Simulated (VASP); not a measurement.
# Pb in VASP: single point with LDA

Aim: the single point of Pb with LDA.

All numbers are computed with VASP 6.6.1; they aren't measurements. Logs are shortened: lines on timing, memory, paths and dates and some standing lists are left out, and cuts for length are marked.

## (1) The cell of the first run

The cell holds a single atom in a box, 1 atom: a = 14.000 Å, b = 14.400 Å, c = 14.800 Å, α = 90.00°, β = 90.00°, γ = 90.00°.

## (2) Single point, LDA, collinear spin

File INCAR:

```
ALGO = Normal
EDIFF = 1E-6
ENCUT = 400
GGA_COMPAT = F
ISIF = 2
ISMEAR = -1
ISPIN = 2
ISYM = 0
LASPH = T
LCHARG = F
LORBIT = 11
LREAL = F
LWAVE = F
MAGMOM = 2
NBANDS = 17
NELM = 200
PREC = Accurate
SIGMA = 0.01
```

File KPOINTS:

```
k-points
0
Gamma
  1 1 1
```

File POSCAR:

```
Pb
1.0
   14.0000000000      0.0000000000      0.0000000000
    0.0000000000     14.4000000000      0.0000000000
    0.0000000000      0.0000000000     14.8000000000
Pb
1
Direct
    0.5000000000      0.5000000000      0.5000000000
```

Potentials or basis: VASP PAW LDA potentials, release 64 (Pb_d).

Run with:

```console
cat potpaw_LDA.64/Pb_d/POTCAR > POTCAR
mpirun -np 1 vasp_gam > vasp.out
```

OUTCAR:

```text
EDIFF = 1E-6
   ENCUT = 400
   ISIF = 2
   ISMEAR = -1
   ISPIN = 2
   ISYM = 0
   LASPH = T
   LORBIT = 11
   LREAL = F
   NELM = 200
   PREC = Accurate

 ion  position               nearest neighbor table
   1  0.500  0.500  0.500-

IMPORTANT INFORMATION: All symmetrisations will be switched off!
NOSYMM: (Re-)initialisation of all symmetry stuff for point group C_1.

----------------------------------------------------------------------------------------

                                     Primitive cell

  volume of cell :    2983.6800

  direct lattice vectors                    reciprocal lattice vectors
    14.000000000  0.000000000  0.000000000     0.071428571  0.000000000  0.000000000
     0.000000000 14.400000000  0.000000000     0.000000000  0.069444444  0.000000000
     0.000000000  0.000000000 14.800000000     0.000000000  0.000000000  0.067567568

  length of vectors
    14.000000000 14.400000000 14.800000000     0.071428571  0.069444444  0.067567568

  position of ions in fractional coordinates (direct lattice)
     0.500000000  0.500000000  0.500000000

  ion indices of the primitive-cell ions
   primitive index   ion index
                 1           1

----------------------------------------------------------------------------------------

 KPOINTS: k-points

Automatic generation of k-mesh.
 Grid dimensions read from file:
 generate k-points for:    1    1    1

 Generating k-lattice:

  Cartesian coordinates                     Fractional coordinates (reciprocal lattice)
     0.071428571  0.000000000  0.000000000     1.000000000  0.000000000  0.000000000
     0.000000000  0.069444444  0.000000000     0.000000000  1.000000000  0.000000000
     0.000000000  0.000000000  0.067567568     0.000000000  0.000000000  1.000000000

  Length of vectors
     0.071428571  0.069444444  0.067567568

  Shift w.r.t. Gamma in fractional coordinates (k-lattice)
     0.000000000  0.000000000  0.000000000

 Subroutine IBZKPT returns following result:
 ===========================================

 Found      1 irreducible k-points:

 Following reciprocal coordinates:
            Coordinates               Weight
  0.000000  0.000000  0.000000      1.000000
   k-points           NKPTS =      1   k-points in BZ     NKDIM =      1   number of bands    NBANDS=     17
   number of dos      NEDOS =    301   number of ions     NIONS =      1
   total plane-waves  NPLWV = 903168
   dimension x,y,z NGX =    96 NGY =   96 NGZ =   98
   dimension x,y,z NGXF=   192 NGYF=  192 NGZF=  196
   ions per type =               1
   NGX,Y,Z   is equivalent  to a cutoff of  11.40, 11.08, 11.01 a.u.
   NGXF,Y,Z  is equivalent  to a cutoff of  22.80, 22.17, 22.02 a.u.
 SYSTEM =  unknown system
   PREC   = accura    normal or accurate (medium, high low for compatibility)
   ISTART =      0    job   : 0-new  1-cont  2-samecut
   ICHARG =      2    charge: 1-file 2-atom 10-const
   ISPIN  =      2    spin polarized calculation?
   LNONCOLLINEAR =      F non collinear calculations
   LSORBIT =      F    spin-orbit coupling
   LASPH  =      T    aspherical Exc in radial PAW
   ENCUT  =  400.0 eV  29.40 Ry    5.42 a.u.  22.83 23.48 24.14*2*pi/ulx,y,z
   NELM   =    200;   NELMIN=  2; NELMDL= -5     # of ELM steps
   EDIFF  = 0.1E-05   stopping-criterion for ELM
   LREAL  =      F    real-space projection
   EDIFFG = 0.1E-04   stopping-criterion for IOM
   NSW    =      0    number of steps for IOM
   IBRION =     -1    ionic relax: 0-MD 1-quasi-New 2-CG
   NFREE  =      0    steps in history (QN), initial steepest desc. (CG)
   ISIF   =      2    stress and relaxation
   ISYM   =      0    0-nonsym 1-usesym 2-fastsym
   POTIM  = 0.5000    time-step for ionic-motion
   TEBEG  =    0.0;   TEEND  =   0.0 temperature during run
   PSTRESS=    0.0 pullay stress
   NELECT =      14.0000    total number of electrons
   NUPDOWN=      -1.0000    fix difference up-down
   EMIN   =  10.00;   EMAX   =-10.00  energy-range for DOS
   EFERMI =   0.00;   METHOD = LEGACY
   ISMEAR =    -1;   SIGMA  =   0.01  broadening in eV -4-tet -1-fermi 0-gaus
   EFERMI_NEDOS =   21; number of points for ismear=-14 and -15
   IALGO  =     38    algorithm
   IMIX   =      4    mixing-type and parameters
     AMIX     =   0.40;   BMIX     =  1.00
     AMIX_MAG =   1.60;   BMIX_MAG =  1.00
  volume/ion in A,a.u.               =    2983.68     20134.87
  Fermi-wavevector in a.u.,A,eV,Ry     =   0.274073  0.517923  1.022018  0.075116
  Thomas-Fermi vector in A             =   1.116316
   LORBIT       =     11    0 simple, 1 ext, 2 COOP (PROOUT), +10 PAW based schemes
   GGA     = CA    functional components
   LHFCALC =     F    Hartree Fock is set to
   AEXX    =    0.0000 exact exchange contribution
   IVDW    =     0    specifies the selected vdW correction
   LEPSILON=     F    determine dielectric tensor
   LRPA    =     F    only Hartree local field effects (RPA)
 spin polarized calculation
  energy-cutoff  :      400.00
  volume of cell :     2983.68
 maximum number of plane-waves:     27122
 NGX is ok and might be reduce to    90
   NGX = 45   NGY = 47   NGZ = 49

 number of electron      14.0000003 magnetization       2.0000000

 Free energy of the ion-electron system (eV)
  ---------------------------------------------------
  ext. energy  EPLUGINS =         0.00000000
  ---------------------------------------------------
  free energy    TOTEN  =        -0.47343298 eV

  energy without entropy =       -0.45433921  energy(sigma->0) =       -0.46388610

 E-fermi :  -3.9194     XC(G=0):  -0.5098

 val. band max:       -3.9260301133   @ k =   0.0000   0.0000   0.0000
 cond. band min:      -2.9814597724   @ k =   0.0000   0.0000   0.0000
 fundamental gap:      0.9445703409
 Fermi energy:        -3.9193554683

 spin component 1

 k-point     1 :       0.0000    0.0000    0.0000
  band No.  band energies     occupation
      1     -21.2066      1.00000
      2     -21.2065      1.00000
      3     -21.2061      1.00000
      4     -21.2058      1.00000
      5     -21.2057      1.00000
      6     -12.4193      1.00000
[... 9 lines left out ...]
     16       0.5181      0.00000
     17       0.8195      0.00000
 Fermi energy:        -3.9193554683

 spin component 2

 k-point     1 :       0.0000    0.0000    0.0000
  band No.  band energies     occupation
      1     -21.0198      1.00000
      2     -21.0197      1.00000
      3     -21.0191      1.00000
      4     -21.0185      1.00000
      5     -21.0184      1.00000
      6     -11.6241      1.00000
[... 9 lines left out ...]
     16       0.6119      0.00000
     17       1.0145      0.00000

------------------------ aborting loop because EDIFF is reached ----------------------------------------

  FORCE on cell =-STRESS in cart. coord.  units (eV):
  Direction    XX          YY          ZZ          XY          YZ          ZX
  --------------------------------------------------------------------------------------
  -------------------------------------------------------------------------------------
  Total       -0.0451712      0.0217901      0.0127480     -0.0029239      0.0143236     -0.0193836
  in kB       -0.0242560      0.0117009      0.0068454     -0.0015701      0.0076915     -0.0104086
  external PRESSURE =      -0.0019033 kB  Pullay stress =       0.0000000 kB

 VOLUME and BASIS-vectors are now :
 -----------------------------------------------------------------------------
  energy-cutoff  :      400.00
  volume of cell :     2983.68
      direct lattice vectors                 reciprocal lattice vectors
    14.000000000  0.000000000  0.000000000     0.071428571  0.000000000  0.000000000
     0.000000000 14.400000000  0.000000000     0.000000000  0.069444444  0.000000000
     0.000000000  0.000000000 14.800000000     0.000000000  0.000000000  0.067567568

 POSITION                                       TOTAL-FORCE (eV/Angst)
 -----------------------------------------------------------------------------------
      7.00000      7.20000      7.40000        -0.000005      0.000001      0.000001
 -----------------------------------------------------------------------------------
    total drift:                               -0.000005      0.000001      0.000001

  FREE ENERGIE OF THE ION-ELECTRON SYSTEM (eV)
  ---------------------------------------------------
  free  energy   TOTEN  =        -0.4734329813 eV

  energy  without entropy=       -0.4543392104  energy(sigma->0) =       -0.46388610

 total charge

# of ion       s       p       d       tot
------------------------------------------
    1        1.408   0.673   9.792  11.873

 magnetization (x)

# of ion       s       p       d       tot
------------------------------------------
    1       -0.006   0.673  -0.005   0.662
```

Run time: 2.2 min. Hardware: 1 thread of Intel Xeon 8481C, shared host; peak memory 1.1 GiB.

What came out:

- Free energy: -0.4734 eV
- Pressure: 0.0 GPa
- Band gap on the k mesh: zero (filled and empty bands touch)
- Net moment: 2.00 μB per cell
- Site moments: Pb +0.66 μB
- Valence electrons inside the program's atomic spheres: Pb 11.87

Levels at points of the mesh, in eV from the Fermi level:
Spin up:
```tsv
k point	band 5	band 6	band 7	band 8	band 9	band 10	band 11	band 12	band 13	band 14
(0.00, 0.00, 0.00)	-17.29	-8.50	-0.01	-0.01	-0.01	3.32	4.24	4.34	4.36	4.36
```
Spin down:
```tsv
k point	band 3	band 4	band 5	band 6	band 7	band 8	band 9	band 10
(0.00, 0.00, 0.00)	-17.10	-17.10	-17.10	-7.70	0.94	0.94	0.94	3.56
```

Caveat: spin-orbit coupling is left out, which moves the levels of the heavy elements.

The gap in the log of VASP goes by the Fermi energy; the results here count the filled bands.